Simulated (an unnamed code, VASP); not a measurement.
# Cross-check of ZnS (ZnS (110), 12 units) between VASP and the unnamed code, part 2 of 2

Aim: how closely do two programs agree when they are given the same cell, functional and k mesh? The cell is taken from a series of runs on this material, whose earlier steps may have relaxed, scaled, displaced or heated it; both programs get it as it stands.

VASP 6.6.1 and the unnamed code.

So far: Starting point; VASP: single point, PBE.

## 3. The unnamed code: single point, PBE

Level of this step: the unnamed code beside VASP: Kohn-Sham DFT, plane waves, PBE (unnamed code).

The unnamed code runs on its default PAW (the set named soft_2) files.

The same cell, functional and mesh now go to the unnamed code, which takes its cutoff from its data sets.

File input.yaml:

```yaml
crystal:
  lattice:
    - [3.82544769, 0.0, 0.0]
    - [0.0, 5.41, 0.0]
    - [0.0, 0.0, 39.0399622742]
  atoms:
    - { symbol: Zn, position: [0.5, 0.5595047996, 0.2387239133] }
    - { symbol: S, position: [0.0, 0.7592245215, 0.2241349085] }
    - { symbol: Zn, position: [0.0, -0.010450854, 0.2746985592] }
    - { symbol: S, position: [0.5, 0.2424217757, 0.2777995033] }
    - { symbol: Zn, position: [0.5, 0.4931770101, 0.3275452962] }
    - { symbol: S, position: [0.0, 0.7464523516, 0.3260287864] }
    - { symbol: Zn, position: [0.0, -0.008454286, 0.3757794775] }
    - { symbol: S, position: [0.5, 0.2436924564, 0.3765229461] }
    - { symbol: Zn, position: [0.5, 0.4928822527, 0.4259363775] }
    - { symbol: S, position: [0.0, 0.7446186656, 0.4255632467] }
    - { symbol: Zn, position: [0.0, -0.0074464471, 0.4751026023] }
    - { symbol: S, position: [0.5, 0.2443778788, 0.4753569248] }
    - { symbol: Zn, position: [0.5, 0.4925535463, 0.5248973965] }
    - { symbol: S, position: [0.0, 0.7443778734, 0.5246430713] }
    - { symbol: Zn, position: [0.0, -0.0071177661, 0.5740636218] }
    - { symbol: S, position: [0.5, 0.244618651, 0.5744367505] }
    - { symbol: Zn, position: [0.5, 0.4915456882, 0.6242205227] }
    - { symbol: S, position: [0.0, 0.7436924346, 0.6234770528] }
    - { symbol: Zn, position: [0.0, -0.0068230186, 0.6724547047] }
    - { symbol: S, position: [0.5, 0.2464523274, 0.6739712142] }
    - { symbol: Zn, position: [0.5, 0.4895491197, 0.7253014427] }
    - { symbol: S, position: [0.0, 0.7424217507, 0.7222004983] }
    - { symbol: Zn, position: [0.0, 0.0595047726, 0.7612760889] }
    - { symbol: S, position: [0.5, 0.2592244957, 0.7758650937] }
kpoints:
  mp_grid: { grid: [8, 6, 1] }
hamiltonian:
  xc: pbe
scf:
  occupations: { method: fixed }
  convergence: { dr2_threshold: 1.0e-09 }
efield:
  axis: 3
  dipole_correction: true
  ramp_position: 0.97
  ramp_width: 0.06
output:
  eigenvalues: true
  write_potential: true
  write_density: true
  volumetric_format: npy
```

The run is started by

```console
dft run input.yaml --threads 16 --pin off --max-ram 32768MiB --backend cpu --events-out ev --progress --plain --runs-dir out
```

Numbers of over 12 decimals in the logs are rounded to 6 here.

What it wrote:

```text
Engine: dft, aarch64-unknown-linux-gnu
Pseudopotentials: kind: paw
Pseudopotential: Zn, paw, valence charge 12, recommended cutoff 420 eV (normal), Zn.paw
Pseudopotential: S, paw, valence charge 6, recommended cutoff 420 eV (normal), S.paw
Functional definition: PBE
  parameter kappa = 0.804
  parameter beta = 0.066725
  exchange = pbe_x(kappa = kappa, mu = beta*pi^2/3)
  correlation = pbe_c(beta = beta)
Crystal: 24 atoms, lattice volume = 807.958 Å³
Basis set: ecut = 420 eV, 15749 PW (Γ)
Bands: 132, of which v1, the nominal top of the filled ones, is band 108 counted from 1 (107 counted from 0)
Symmetry: 2 space group operations
k-points: 20 of 48 (time reversal used)
Non-local potential: Zn, projectors of the file, l = 0: 2, l = 1: 2, l = 2: 3, l = 3: 1
Non-local potential: S, projectors of the file, l = 0: 2, l = 1: 2, l = 2: 2
PAW form: soft (Blöchl's): semilocal exchange-correlation on the pseudo side does not see the compensation charge
PAW one-centre angular grid: Zn, 590 points (default); XC on 64 Gauss nodes
PAW one-centre angular grid: S, 110 points (default); XC on 64 Gauss nodes
Initial density: superposition of atomic densities (neutral atoms: chi_scale 0, normalization atom), corrected by the library's trained network
Initial wavefunctions: pseudopotential atomic-orbital guess
Functional: x = pbe(κ = 0.804, μ = 0.219515), c = pbe(β = 0.066725)
SCF iter   1: F=—  HF=-50671.721119 eV  |F-HF|=—  |Δ(HF+E_count)|=         —  Δρ=9.20e-4  dr2=3.86e-2  ethr=1.77e-3  p=0.000 e·Å  D=4.21e-9 V/Å  ΔV_dip=-0.00 eV  dr2_dipole=2.45e-8  V_vac-E_F(+/−)=5.78/5.78 eV  ⟨swp⟩=5.5  Hψ=10328  notcnv=0  defer=429
efield: sawtooth ramp at fractional position 0.9700 (set: `efield.ramp_position`, or a place that a band, a saddle search or an elastic batch's reference lends), width 0.0600; the density the first Hamiltonian is built on has a dipole p = 0.000 e·Å; the dipole correction subtracts the counter field D = 4.21e-9 V/Å, which shifts the + side's vacuum level by -0.00 eV against the − side's; the planar-averaged density in the ramp window peaks in size at 3.7e-6 e/Å³
preconditioner: auto → Resta (q_TF=auto, 2.190 Å⁻¹)  ε∞=4.3  [insulator: Δε(μ)=2.135 eV  Ē_g=10.523 eV  n_scr=150 (ndim 8)  ℏωp=19.2 eV  f_vac=0.398  ε∞_Penn≈4.3  vacuum switching on, ρ_ref=8.0e-3 e/Å³]
SCF iter   2: F=—  HF=-50671.716073 eV  |F-HF|=—  |Δ(HF+E_count)|=   5.05e-3  Δρ=4.37e-4  dr2=3.65e-3  ethr=1.79e-5  p=0.000 e·Å  D=1.31e-5 V/Å  ΔV_dip=-0.00 eV  dr2_dipole=1.45e-8  V_vac-E_F(+/−)=5.93/5.94 eV  ⟨swp⟩=3.4  Hψ=5216  notcnv=0  defer=440
density mixer auto → msr1: gapped (density of states about μ 0.01 of a free-electron gas's, 150 screened modes)
SCF iter   3: F=—  HF=-50671.716385 eV  |F-HF|=—  |Δ(HF+E_count)|=   3.11e-4  Δρ=2.39e-4  dr2=7.15e-4  ethr=1.69e-6  p=-0.000 e·Å  D=-3.61e-6 V/Å  ΔV_dip=0.00 eV  dr2_dipole=1.75e-9  V_vac-E_F(+/−)=5.99/5.99 eV  ⟨swp⟩=2.3  Hψ=4312  notcnv=0  defer=440
SCF iter   4: F=—  HF=-50671.716502 eV  |F-HF|=—  |Δ(HF+E_count)|=   1.17e-4  Δρ=1.46e-4  dr2=1.65e-4  ethr=3.31e-7  p=-0.000 e·Å  D=-1.43e-6 V/Å  ΔV_dip=0.00 eV  dr2_dipole=2.49e-10  V_vac-E_F(+/−)=6.01/6.01 eV  ⟨swp⟩=2.0  Hψ=4262  notcnv=0  defer=440
SCF iter   5: F=—  HF=-50671.716486 eV  |F-HF|=—  |Δ(HF+E_count)|=   1.53e-5  Δρ=4.36e-5  dr2=2.06e-5  ethr=7.64e-8  p=0.000 e·Å  D=1.12e-7 V/Å  ΔV_dip=-0.00 eV  dr2_dipole=6.46e-13  V_vac-E_F(+/−)=6.02/6.02 eV  ⟨swp⟩=2.0  Hψ=4182  notcnv=0  defer=431
SCF iter   6: F=—  HF=-50671.716498 eV  |F-HF|=—  |Δ(HF+E_count)|=   1.19e-5  Δρ=1.13e-5  dr2=1.34e-6  ethr=9.56e-9  p=-0.000 e·Å  D=-5.20e-7 V/Å  ΔV_dip=0.00 eV  dr2_dipole=7.85e-11  V_vac-E_F(+/−)=6.03/6.03 eV  ⟨swp⟩=2.0  Hψ=4222  notcnv=0  defer=400
SCF iter   7: F=—  HF=-50671.716192 eV  |F-HF|=—  |Δ(HF+E_count)|=   3.06e-4  Δρ=4.50e-6  dr2=1.31e-7  ethr=6.19e-10  p=0.000 e·Å  D=1.10e-6 V/Å  ΔV_dip=-0.00 eV  dr2_dipole=5.76e-11  V_vac-E_F(+/−)=6.03/6.03 eV  ⟨swp⟩=2.0  Hψ=4678  notcnv=0  defer=387
SCF iter   8: F=—  HF=-50671.716192 eV  |F-HF|=—  |Δ(HF+E_count)|=   6.07e-8  Δρ=4.12e-6  dr2=8.30e-8  ethr=6.06e-11  p=0.000 e·Å  D=1.81e-7 V/Å  ΔV_dip=-0.00 eV  dr2_dipole=4.53e-12  V_vac-E_F(+/−)=6.03/6.03 eV  ⟨swp⟩=2.0  Hψ=4263  notcnv=0  defer=387
SCF iter   9: F=—  HF=-50671.716192 eV  |F-HF|=—  |Δ(HF+E_count)|=   3.23e-8  Δρ=1.15e-6  dr2=1.19e-8  ethr=3.84e-11  p=0.000 e·Å  D=3.60e-9 V/Å  ΔV_dip=-0.00 eV  dr2_dipole=1.65e-11  V_vac-E_F(+/−)=6.03/6.03 eV  ⟨swp⟩=2.0  Hψ=4164  notcnv=0  defer=387
SCF iter  10: F=—  HF=-50671.716192 eV  |F-HF|=—  |Δ(HF+E_count)|=  5.97e-10  Δρ=3.58e-7  dr2=1.04e-9  ethr=5.49e-12  p=0.000 e·Å  D=4.08e-7 V/Å  ΔV_dip=-0.00 eV  dr2_dipole=3.28e-12  V_vac-E_F(+/−)=6.03/6.03 eV  ⟨swp⟩=2.0  Hψ=4184  notcnv=0  defer=387
SCF iter  11: F=-50671.716192 eV  HF=-50671.716192 eV  |F-HF|=5.75e-10  |Δ(HF+E_count)|=  3.93e-10  Δρ=1.10e-7  dr2=9.89e-11  ethr=1.00e-12  p=0.000 e·Å  D=6.19e-8 V/Å  ΔV_dip=-0.00 eV  dr2_dipole=1.95e-12  V_vac-E_F(+/−)=6.03/6.03 eV  ⟨swp⟩=21.1  Hψ=15945  notcnv=0
SCF 1 converged in 11 iterations: F = -50671.716192 eV  dr2 = 9.89e-11
  greatest PAW one-centre occupation: 0.985 electrons in one spin orbital (limit 2), on the Zn atom at site 22 (counted from 0), in its partial waves of l = 2
WARN: The output density's exchange-correlation potential varies sharply where the density is thin. Do not read a vacuum level from v_tot or v_xc, or from such a field of the output density. On a cell that repeats whose density bears no net charge and no dipole along the vacuum's axis use v_es (v_loc + v_h of the components); under efield.dipole_correction with no amplitude use v_es + v_field, which holds any externa [...]
SCF converged after 11 iterations
Free energy (F): -50671.716192 eV
Harris-Foulkes:  -50671.716192 eV  (|F-HF|=5.75e-10)
Internal energy: -50671.716192 eV  (E = F + TS)
E sigma→0 (E₀):  -50671.716192 eV
Fermi energy:    0.887029 eV
Dipole field:    D = 0.000001 V/Å  (p = 0.000004 e·Å, saw-weighted, corrected)
Work function:   Φ+ = 6.0301 eV   Φ− = 6.0302 eV
Levels:          The Fermi level and band energies are counted from a zero that moves with the ramp; work functions are not
--- Per-component energies (eV) ---
  E_band       = -983.868563
  E_kinetic    = 2852.880631
  E_local      = -249535.492369  (includes V_loc(G=0)·N_el)
  E_nonlocal   = 7713.133975
  E_hartree    = 122241.805543
  E_xc         = -2809.127226
  E_vxc        = -1669.427132  (∫ρ·V_xc dr)
  E_paw        = -29142.399161  (= ΣΔE_a)
  E_vpaw       = -4828.570911  (= ΣTr[D̂ρ^β])
  E_aug_tail   = -0.004281  (compensation charges beyond the density's cutoff)
  E_efield     = 0.000000  (sawtooth field / dipole correction)
  E_vefield    = 0.000000  (∫n·V_field dr)
  E_ewald      = 98007.486695
  E_smearing   = -0.000000  (= −TS)
  E_closure    = -0.000000  (closes the sum)
  Σ components = -50671.716192   (vs F -50671.716192, Δ=0.00e0)
--- Band table (eV; the first three rows and the last of 20) ---
  k-point 0: bands = [... 104 lower, 0.7817, 0.8113, 0.8589, 0.8870, 3.0495, 3.4227, 3.9427, 4.3316, ... 20 higher]
  k-point 1: bands = [... 104 lower, 0.6556, 0.6978, 0.7007, 0.7111, 3.5946, 3.7523, 4.0416, 4.3483, ... 20 higher]
  k-point 2: bands = [... 104 lower, 0.3400, 0.3404, 0.4316, 0.4322, 4.3040, 4.3122, 4.4105, 4.4121, ... 20 higher]
  k-point 19: bands = [... 104 lower, -0.0186, -0.0186, 0.1417, 0.1417, 4.1701, 4.1701, 4.5501, 4.5501, ... 20 higher]
```

Run time: 29 s. Hardware: 16 threads of Arm Neoverse V2, shared host; peak memory 7.7 GiB.

## 4. Side by side

Known differences besides the potentials themselves: fixed occupations in the unnamed code, narrow Gaussian smearing in VASP; the cutoff is 420 eV in the unnamed code and 400 eV in VASP. Total energies have different zeros and are not compared.

The two programs side by side:

| quantity | unnamed code | VASP | difference |
| --- | --- | --- | --- |
| gap on the k mesh (eV) | 2.163 | 2.167 | -0.005 |

A gap on the mesh is an upper bound, since the band edges may lie between its points. Where the cell holds vacuum, a pressure given here is an average over it and none of the material.

## 5. Outcome

| Property | Result |
| --- | --- |
| difference in gap on the k mesh (single point, PBE) | -0.0050 eV |

What this shows: The difference in gap on the k mesh is -0.0050 eV (single point, PBE), within the 0.08 eV picked in this series as the mark of a large difference. VASP runs on this material, other cells and data sets included, that failed, so that no pair exists: relaxation of the atoms, PBE (timeout). How closely two codes agree says nothing of how well the functional describes the real material.

[Lines on the potential files, build, host, timing and source positions are cut from VASP's logs without a mark.]

[Logs are printed without paths, hosts, clocks, repeated set-up lines and the standing remarks that a program may print on its own settings, such as how far it seeks lower states.]

[Hosts, paths, dates, database ids (printed as entryN), source tags and the programs' standing remarks are cut or masked in the printed files.]

[VASP runs that did not converge can be left out without a line of their own.]
